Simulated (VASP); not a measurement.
VASP runs on Y2Ga3Ag (space group P3m1) share one base input (PBEsol GGA, plane waves, VASP's PBE PAW potentials (set 64)) and change the settings named in each case.

INCAR:
```
ALGO = Normal
EDIFF = 1E-6
ENCUT = 300
GGA = PS
ISIF = 2
ISMEAR = -1
LASPH = T
LCHARG = F
LMAXMIX = 4
LREAL = F
LWAVE = F
NELM = 100
PREC = Accurate
SIGMA = 0.1
SYSTEM = Y2Ga3Ag
```

File KPOINTS:
```
Automatic mesh
0
Gamma
6 6 4
0 0 0
```

File POSCAR:
```
Y2Ga3Ag
1
    4.4615700000     0.0000000000     0.0000000000
   -2.2307850000     3.8638330000     0.0000000000
    0.0000000000     0.0000000000     7.2724600000
Y Ga Ag
2 3 1
Direct
  0.6666670000   0.3333330000   0.2399300000
  0.6666670000   0.3333330000   0.7581100000
  0.3333330000   0.6666670000   0.9693900000
  0.3333330000   0.6666670000   0.5475300000
  0.0000000000   0.0000000000   0.4544500000
  0.0000000000   0.0000000000   0.0305900000
```

POTCAR, in this order: Y_sv Ga_d Ag (PBE.64 set). Program: vasp_std.

```
change                                                                                                                                                              E(σ→0) (eV/atom)  pressure (GPa)  −TS (eV)
------------------------------------------------------------------------------------------------------------------------------------------------------------------  ----------------  --------------  --------
base run                                                                                                                                                                     -5.1316           -2.45   -0.0619
GGA removed, POTCAR Y_sv Ga_d Ag (LDA.64 set)                                                                                                                                -5.3886           -5.04   -0.0615
GGA_COMPAT = .FALSE., LNONCOLLINEAR = .TRUE., LSORBIT = .TRUE., MAGMOM = 0.0 0.0 0.0 0.0 0.0 0.0 0.0 0.0 0.0 0.0 0.0 0.0 0.0 0.0 0.0 0.0 0.0 0.0, program vasp_ncl           -5.1561           -2.49   -0.0618
KPOINTS 4×4×2 Γ-centred mesh                                                                                                                                                 -5.1353           -2.49   -0.0538
```
 Energies of different potentials or functionals have different zeros.  At 300 eV the pressure can carry a Pulay error.

Left out are runs that ran out of time, are held back, or changed the cell or the kind of run, fixed moments of cells without a moment, rows past the twelfth, gaps on odd meshes, pressures of charged cells and columns that move by less than the noise.

The structure comes from a computed database's Y2Ga3Ag entry; how it stands against other phases isn't given here. The cell was not relaxed at this level.
